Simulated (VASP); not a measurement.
Method: r2SCAN meta-GGA, VASP's PBE PAW potentials (set 64) (plane waves; VASP).

The input files of a VASP run:

### POSCAR
```
MgSe(110) slab
1
    3.8634361042     0.0000000000    -0.0000000000
    0.0000000000     5.4637237717     0.0000000000
   -0.0000000000    -0.0000000000    26.6005384548
Mg Se
6 6
Direct
  0.0000000000   0.0000000000   0.3184510000
  0.5000000000   0.5000000000   0.3910710000
  0.0000000000   0.0000000000   0.4636900000
  0.5000000000   0.5000000000   0.5363100000
  0.0000000000   0.0000000000   0.6089290000
  0.5000000000   0.5000000000   0.6815490000
  0.5000000000   0.0000000000   0.3910710000
  0.0000000000   0.5000000000   0.3184510000
  0.5000000000   0.0000000000   0.5363100000
  0.0000000000   0.5000000000   0.4636900000
  0.5000000000   0.0000000000   0.6815490000
  0.0000000000   0.5000000000   0.6089290000
```

**INCAR**
```
SYSTEM  =  MgSe(110) slab
PREC  =  Normal; ENCUT  =  400; LREAL  =  F
LASPH  =  T
EDIFF  =  1E-5; NELM  =  100; NELMIN  =  4
ALGO  =  Normal; LMAXMIX  =  4; LMIXTAU  =  T
ISMEAR  =  0; SIGMA  =  0.05
METAGGA  =  R2SCAN
IBRION  =  2; NSW  =  50; ISIF  =  2
EDIFFG  =  -0.03
LWAVE  =  T; LCHARG  =  F
DIPOL  =  0.5 0.5 0.5
LDIPOL  =  T; IDIPOL  =  3
```

File KPOINTS:
```
kpoints
0
gamma
5 4 1
0 0 0
```

POTCAR, in this order: Mg Se (PBE.64 set). Program: vasp_std.

The run wrote:

File OUTCAR:
```
 ion  position               nearest neighbor table
   1  0.000  0.000  0.318-   8 2.73   8 2.73   7 2.73   7 2.73
   2  0.500  0.500  0.391-  10 2.73  10 2.73   7 2.73   7 2.73   8 2.73   8 2.73
   3  0.000  0.000  0.464-   7 2.73   7 2.73  10 2.73  10 2.73   9 2.73   9 2.73
   4  0.500  0.500  0.536-  12 2.73  12 2.73   9 2.73   9 2.73  10 2.73  10 2.73
   5  0.000  0.000  0.609-   9 2.73   9 2.73  12 2.73  12 2.73  11 2.73  11 2.73
   6  0.500  0.500  0.682-  11 2.73  11 2.73  12 2.73  12 2.73
   7  0.500  0.000  0.391-   3 2.73   3 2.73   2 2.73   2 2.73   1 2.73   1 2.73
   8  0.000  0.500  0.318-   1 2.73   1 2.73   2 2.73   2 2.73
   9  0.500  0.000  0.536-   5 2.73   5 2.73   4 2.73   4 2.73   3 2.73   3 2.73
  10  0.000  0.500  0.464-   2 2.73   2 2.73   3 2.73   3 2.73   4 2.73   4 2.73
  11  0.500  0.000  0.682-   6 2.73   6 2.73   5 2.73   5 2.73
  12  0.000  0.500  0.609-   4 2.73   4 2.73   5 2.73   5 2.73   6 2.73   6 2.73
  LATTYP: Found a simple orthorhombic cell.
 ALAT       =     3.8634361042
 B/A-ratio  =     1.4142135716
 C/A-ratio  =     6.8852021199
 Subroutine PRICEL returns:
 Original cell was already a primitive cell.
 Subroutine GETGRP returns: Found  8 space group operations
The static configuration has the point symmetry C_2v.
 The point group associated with its full space group is D_2h.
The dynamic configuration has the point symmetry C_2v.
 Subroutine INISYM returns: Found  8 space group operations
 Subroutine IBZKPT returns following result:
 Found      9 irreducible k-points:

 Following reciprocal coordinates:
            Coordinates               Weight
  0.000000  0.000000  0.000000      1.000000
  0.200000  0.000000  0.000000      2.000000
  0.400000  0.000000  0.000000      2.000000
  0.000000  0.250000  0.000000      2.000000
  0.200000  0.250000  0.000000      4.000000
  0.400000  0.250000  0.000000      4.000000
  0.000000  0.500000  0.000000      1.000000
  0.200000  0.500000  0.000000      2.000000
  0.400000  0.500000  0.000000      2.000000
   k-points           NKPTS =      9   k-points in BZ     NKDIM =      9   number of bands    NBANDS=     31
   number of dos      NEDOS =    301   number of ions     NIONS =     12
...
```

File OSZICAR:
```
...
DAV:   3    -0.125981845294E+03   -0.92839E-04   -0.19969E-04   649   0.752E-02    0.405E-02
DAV:   4    -0.125982026298E+03   -0.18100E-03   -0.15071E-04   629   0.692E-02    0.150E-02
DAV:   5    -0.125982167599E+03   -0.14130E-03   -0.64332E-05   589   0.404E-02    0.737E-03
DAV:   6    -0.125982200742E+03   -0.33143E-04   -0.78960E-06   406   0.191E-02    0.630E-03
DAV:   7    -0.125982252979E+03   -0.52237E-04   -0.11514E-05   433   0.203E-02    0.170E-03
DAV:   8    -0.125982271988E+03   -0.19010E-04   -0.59261E-06   384   0.176E-02    0.174E-03
DAV:   9    -0.125982270226E+03    0.17626E-05   -0.15987E-06   356   0.854E-03
   4 F= -.12598227E+03 E0= -.12598227E+03  d E =-.323089E+00
       N       E                     dE             d eps       ncg     rms          rms(c)
DAV:   1    -0.126024269657E+03   -0.41998E-01   -0.13749E+00   558   0.510E+00    0.426E-01
DAV:   2    -0.126028651627E+03   -0.43820E-02   -0.66677E-02   635   0.110E+00    0.189E-01
DAV:   3    -0.126028589207E+03    0.62420E-04   -0.37587E-03   704   0.313E-01    0.157E-01
DAV:   4    -0.126029311384E+03   -0.72218E-03   -0.73036E-04   608   0.167E-01    0.844E-02
DAV:   5    -0.126029535008E+03   -0.22362E-03   -0.67701E-04   714   0.160E-01    0.257E-02
DAV:   6    -0.126029598344E+03   -0.63335E-04   -0.27869E-04   586   0.797E-02    0.172E-02
DAV:   7    -0.126029675290E+03   -0.76946E-04   -0.51635E-05   586   0.454E-02    0.762E-03
DAV:   8    -0.126029702951E+03   -0.27661E-04   -0.21355E-05   404   0.337E-02    0.461E-03
DAV:   9    -0.126029724881E+03   -0.21931E-04   -0.19498E-05   412   0.312E-02    0.215E-03
DAV:  10    -0.126029733581E+03   -0.86998E-05   -0.48853E-06   356   0.178E-02
   5 F= -.12602973E+03 E0= -.12602973E+03  d E =-.474634E-01
       N       E                     dE             d eps       ncg     rms          rms(c)
DAV:   1    -0.126047952820E+03   -0.18228E-01   -0.39841E+00   558   0.868E+00    0.735E-01
DAV:   2    -0.126061909546E+03   -0.13957E-01   -0.19526E-01   642   0.188E+00    0.324E-01
DAV:   3    -0.126061918381E+03   -0.88352E-05   -0.10843E-02   725   0.536E-01    0.268E-01
DAV:   4    -0.126063378889E+03   -0.14605E-02   -0.20533E-03   621   0.285E-01    0.143E-01
DAV:   5    -0.126063678183E+03   -0.29929E-03   -0.18775E-03   734   0.273E-01    0.430E-02
DAV:   6    -0.126063866587E+03   -0.18840E-03   -0.81503E-04   586   0.135E-01    0.293E-02
DAV:   7    -0.126064000929E+03   -0.13434E-03   -0.99847E-05   600   0.614E-02    0.140E-02
DAV:   8    -0.126064022550E+03   -0.21621E-04   -0.50143E-05   579   0.492E-02    0.972E-03
DAV:   9    -0.126064072896E+03   -0.50346E-04   -0.42280E-05   586   0.497E-02    0.564E-03
DAV:  10    -0.126064094679E+03   -0.21783E-04   -0.86557E-06   391   0.270E-02    0.272E-03
DAV:  11    -0.126064119852E+03   -0.25173E-04   -0.75199E-06   408   0.203E-02    0.194E-03
DAV:  12    -0.126064143081E+03   -0.23229E-04   -0.10941E-05   453   0.218E-02    0.239E-03
DAV:  13    -0.126064143944E+03   -0.86246E-06   -0.12823E-06   384   0.755E-03
   6 F= -.12606414E+03 E0= -.12606414E+03  d E =-.818737E-01
       N       E                     dE             d eps       ncg     rms          rms(c)
DAV:   1    -0.126086467320E+03   -0.22324E-01   -0.35647E+00   565   0.830E+00    0.710E-01
DAV:   2    -0.126120595210E+03   -0.34128E-01   -0.17884E-01   558   0.186E+00    0.325E-01
DAV:   3    -0.126108810186E+03    0.11785E-01   -0.88827E-03   586   0.621E-01    0.254E-01
DAV:   4    -0.126103187841E+03    0.56223E-02   -0.61561E-03   621   0.436E-01    0.991E-02
DAV:   5    -0.126105049174E+03   -0.18613E-02   -0.20918E-03   558   0.269E-01    0.254E-02
DAV:   6    -0.126105286765E+03   -0.23759E-03   -0.98877E-04   558   0.186E-01    0.221E-02
DAV:   7    -0.126105069158E+03    0.21761E-03   -0.51936E-04   558   0.153E-01    0.996E-03
DAV:   8    -0.126105378741E+03   -0.30958E-03   -0.39169E-04   565   0.134E-01    0.863E-03
DAV:   9    -0.126105242254E+03    0.13649E-03   -0.12411E-04   558   0.829E-02    0.504E-03
DAV:  10    -0.126105408676E+03   -0.16642E-03   -0.59529E-05   579   0.537E-02    0.238E-03
DAV:  11    -0.126105407741E+03    0.93540E-06   -0.17608E-05   420   0.322E-02
   7 F= -.12610541E+03 E0= -.12610541E+03  d E =-.412638E-01
       N       E                     dE             d eps       ncg     rms          rms(c)
DAV:   1    -0.126088271949E+03    0.17137E-01   -0.93159E+00   558   0.134E+01    0.119E+00
DAV:   2    -0.126160314498E+03   -0.72043E-01   -0.46053E-01   593   0.294E+00    0.542E-01
DAV:   3    -0.126136984480E+03    0.23330E-01   -0.18202E-02   614   0.839E-01    0.422E-01
DAV:   4    -0.126126169096E+03    0.10815E-01   -0.13106E-02   643   0.617E-01    0.162E-01
DAV:   5    -0.126129516608E+03   -0.33475E-02   -0.52765E-03   579   0.419E-01    0.409E-02
DAV:   6    -0.126129421493E+03    0.95115E-04   -0.18221E-03   565   0.256E-01    0.372E-02
DAV:   7    -0.126129338572E+03    0.82921E-04   -0.97684E-04   558   0.211E-01    0.174E-02
DAV:   8    -0.126129701514E+03   -0.36294E-03   -0.76738E-04   572   0.191E-01    0.154E-02
DAV:   9    -0.126129667039E+03    0.34475E-04   -0.22002E-04   572   0.106E-01    0.682E-03
DAV:  10    -0.126129859709E+03   -0.19267E-03   -0.12615E-04   593   0.784E-02    0.395E-03
DAV:  11    -0.126129872118E+03   -0.12409E-04   -0.28788E-05   531   0.423E-02    0.241E-03
DAV:  12    -0.126129886971E+03   -0.14854E-04   -0.42565E-05   563   0.493E-02    0.296E-03
DAV:  13    -0.126129945880E+03   -0.58909E-04   -0.67475E-05   579   0.563E-02    0.115E-03
DAV:  14    -0.126129950945E+03   -0.50649E-05   -0.44313E-06   419   0.179E-02
   8 F= -.12612995E+03 E0= -.12612995E+03  d E =-.658070E-01
       N       E                     dE             d eps       ncg     rms          rms(c)
DAV:   1    -0.126131878598E+03   -0.19327E-02   -0.25087E-01   558   0.228E+00    0.197E-01
DAV:   2    -0.126132275528E+03   -0.39693E-03   -0.13827E-02   656   0.504E-01    0.936E-02
DAV:   3    -0.126132582282E+03   -0.30675E-03   -0.54857E-04   666   0.120E-01    0.734E-02
DAV:   4    -0.126132884968E+03   -0.30269E-03   -0.17621E-04   593   0.871E-02    0.332E-02
DAV:   5    -0.126133017879E+03   -0.13291E-03   -0.15264E-04   680   0.680E-02    0.118E-02
DAV:   6    -0.126133052723E+03   -0.34844E-04   -0.39141E-05   564   0.322E-02    0.128E-02
DAV:   7    -0.126133062223E+03   -0.94996E-05   -0.16293E-06   370   0.835E-03
   9 F= -.12613306E+03 E0= -.12613306E+03  d E =-.311128E-02
       N       E                     dE             d eps       ncg     rms          rms(c)
DAV:   1    -0.126133129538E+03   -0.76815E-04   -0.13612E-04   572   0.625E-02    0.941E-03
DAV:   2    -0.126133130916E+03   -0.13782E-05   -0.15711E-05   372   0.324E-02    0.664E-03
DAV:   3    -0.126133119708E+03    0.11208E-04   -0.21468E-05   388   0.366E-02    0.362E-03
DAV:   4    -0.126133140562E+03   -0.20854E-04   -0.11082E-05   372   0.279E-02    0.840E-04
DAV:   5    -0.126133143766E+03   -0.32040E-05   -0.12395E-06   412   0.769E-03
  10 F= -.12613314E+03 E0= -.12613314E+03  d E =-.319282E-02
       N       E                     dE             d eps       ncg     rms          rms(c)
DAV:   1    -0.126133205183E+03   -0.64621E-04   -0.68670E-02   572   0.107E+00    0.986E-02
DAV:   2    -0.126133472456E+03   -0.26727E-03   -0.33874E-03   649   0.239E-01    0.335E-02
DAV:   3    -0.126133321386E+03    0.15107E-03   -0.23054E-04   614   0.858E-02    0.253E-02
DAV:   4    -0.126133313678E+03    0.77073E-05   -0.21318E-04   558   0.103E-01    0.116E-02
DAV:   5    -0.126133368572E+03   -0.54894E-04   -0.94325E-05   558   0.745E-02    0.313E-03
DAV:   6    -0.126133475602E+03   -0.10703E-03   -0.45357E-05   558   0.518E-02    0.318E-03
DAV:   7    -0.126133534124E+03   -0.58522E-04   -0.36286E-05   462   0.444E-02    0.200E-03
DAV:   8    -0.126133539075E+03   -0.49503E-05   -0.50183E-06   356   0.196E-02
  11 F= -.12613354E+03 E0= -.12613354E+03  d E =-.395308E-03
```

OUTCAR:
```
------------------------ aborting loop because EDIFF is reached ----------------------------------------
  FORCE on cell =-STRESS in cart. coord.  units (eV):
  Direction    XX          YY          ZZ          XY          YZ          ZX
  --------------------------------------------------------------------------------------
  Total        4.6511319     -8.3582153      0.1318722      0.0000000      0.0000000      0.0000000
  in kB       13.2713877    -23.8490587      0.3762797      0.0000000      0.0000000      0.0000000
  external PRESSURE =      -3.4004637 kB  Pullay stress =       0.0000000 kB
  volume of cell :      561.50
      direct lattice vectors                 reciprocal lattice vectors
     3.863436104  0.000000000  0.000000000     0.258836945  0.000000000  0.000000000
     0.000000000  5.463723772  0.000000000     0.000000000  0.183025358  0.000000000
     0.000000000  0.000000000 26.600538455     0.000000000  0.000000000  0.037593224
 POSITION                                       TOTAL-FORCE (eV/Angst)
 -----------------------------------------------------------------------------------
      0.00000      0.00000      8.78151         0.000000      0.000000     -0.016107
      1.93172      2.73186     10.14297         0.000000      0.000000     -0.006708
      0.00000      0.00000     12.49658         0.000000      0.000000     -0.005327
      1.93172      2.73186     14.10396         0.000000      0.000000      0.005327
      0.00000      0.00000     16.45756         0.000000      0.000000      0.006708
      1.93172      2.73186     17.81903         0.000000      0.000000      0.016107
      1.93172      0.00000     10.44854         0.000000      0.000000     -0.002774
      0.00000      2.73186      8.36508         0.000000      0.000000     -0.000356
      1.93172      0.00000     14.31691         0.000000      0.000000     -0.000486
      0.00000      2.73186     12.28363         0.000000      0.000000      0.000486
      1.93172      0.00000     18.23546         0.000000      0.000000      0.000356
      0.00000      2.73186     16.15200         0.000000      0.000000      0.002774
 -----------------------------------------------------------------------------------
    total drift:                                0.000000      0.000000      0.000000
  FREE ENERGIE OF THE ION-ELECTRON SYSTEM (eV)
  ---------------------------------------------------
  free  energy   TOTEN  =      -126.1335390745 eV

  energy  without entropy=     -126.1335390745  energy(sigma->0) =     -126.13353907

 reached required accuracy - stopping structural energy minimisation
```
(Selected blocks of OUTCAR.)

**CONTCAR**
```
MgSe(110) slab
   1.00000000000000
     3.8634361041999998    0.0000000000000000    0.0000000000000000
     0.0000000000000000    5.4637237716999998    0.0000000000000000
     0.0000000000000000    0.0000000000000000   26.6005384547999988
  Mg              Se
     6     6
Direct
     0.0000000000000000    0.0000000000000000    0.3301251924002781
     0.5000000000000000    0.5000000000000000    0.3813071264881520
     0.0000000000000000    0.0000000000000000    0.4697865969853532
     0.5000000000000000    0.5000000000000000    0.5302134030146466
     0.0000000000000000    0.0000000000000000    0.6186928735118480
     0.5000000000000000    0.5000000000000000    0.6698748075997221
     0.5000000000000000    0.0000000000000000    0.3927942851511599
     0.0000000000000000    0.5000000000000000    0.3144704291032656
     0.5000000000000000    0.0000000000000000    0.5382188357103532
     0.0000000000000000    0.5000000000000000    0.4617811642896468
     0.5000000000000000    0.0000000000000000    0.6855295708967344
     0.0000000000000000    0.5000000000000000    0.6072057148488400
```

The cell is a thin slab with vacuum, built from MgSe (rock salt): (110) face.
